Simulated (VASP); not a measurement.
VASP runs on ZnNi (space group Pm-3m) share one base input (PBE GGA, plane waves, VASP's PBE PAW potentials (set 64)) and change the settings named in each case.

POSCAR:
```
ZnNi
1
    2.8891300000     0.0000000000     0.0000000000
    0.0000000000     2.8891300000     0.0000000000
    0.0000000000     0.0000000000     2.8891300000
Zn Ni
1 1
Direct
  0.5000000000   0.5000000000   0.5000000000
  0.0000000000   0.0000000000   0.0000000000
```

File KPOINTS:
```
Regular mesh
0
gamma
 11 11 11
```

### INCAR
```
ALGO = Normal
EDIFF = 1E-6
ENCUT = 400
GGA = PE
ISIF = 2
ISMEAR = 1
LASPH = .TRUE.
LCHARG = .FALSE.
LMAXMIX = 4
LREAL = .FALSE.
LWAVE = .FALSE.
NELM = 100
PREC = Accurate
SIGMA = 0.1
SYSTEM = ZnNi
```

POTCAR, in this order: Zn Ni (PBE.64 set). Program: vasp_std.

```csv
change,E(σ→0) (eV/atom),pressure (GPa),−TS (eV)
base run,-3.5279,0.12,-0.0006
"LDAU = .TRUE., LDAUJ = 0 0, LDAUL = 2 2, LDAUTYPE = 2, LDAUU = 1.0 1.0",-3.1524,-1.64,-0.0007
"LDAU = .TRUE., LDAUJ = 0 0, LDAUL = 2 2, LDAUTYPE = 2, LDAUU = 2.0 2.0",-2.7902,-3.43,-0.0010
"LDAU = .TRUE., LDAUJ = 0 0, LDAUL = 2 2, LDAUTYPE = 2, LDAUU = 3.0 3.0",-2.4419,-5.25,-0.0013
"LDAU = .TRUE., LDAUJ = 0 0, LDAUL = 2 2, LDAUTYPE = 2, LDAUU = 4.0 4.0",-2.1083,-6.90,-0.0013
"LDAU = .TRUE., LDAUJ = 0 0, LDAUL = 2 2, LDAUTYPE = 2, LDAUU = 5.0 5.0",-1.7903,-8.66,-0.0006
"LDAU = .TRUE., LDAUJ = 0 0, LDAUL = 2 2, LDAUTYPE = 2, LDAUU = 6.0 6.0",-1.4885,(withheld),0.0000
"LDAU = .TRUE., LDAUJ = 0 0, LDAUL = 2 2, LDAUTYPE = 2, LDAUU = 8.0 8.0",-0.9369,-14.78,0.0008
"LDAU = .TRUE., LDAUJ = 0 0, LDAUL = 2 2, LDAUTYPE = 2, LDAUU = 5.0 5.0, LMAXMIX = 2",-1.7903,-8.67,-0.0006
```

Q: Fill in the missing entry.

A: 
- LDAU = .TRUE., LDAUJ = 0 0, LDAUL = 2 2, LDAUTYPE = 2, LDAUU = 6.0 6.0, pressure (GPa): -10.60

Energies of different potentials, functionals or U values have different zeros. −TS is here the Methfessel–Paxton smearing term, which can take either sign and is no physical entropy.

Left out are runs that ran out of time, are held back, or changed the cell or the kind of run, fixed moments of cells without a moment, rows past the twelfth, gaps on odd meshes, pressures of charged cells and columns that move by less than the noise.

The structure comes from a computed database's ZnNi entry (Pm-3m); how it stands against other phases isn't given here. The cell was not relaxed at this level. The run is not spin-polarised, so no magnetic state was tried.
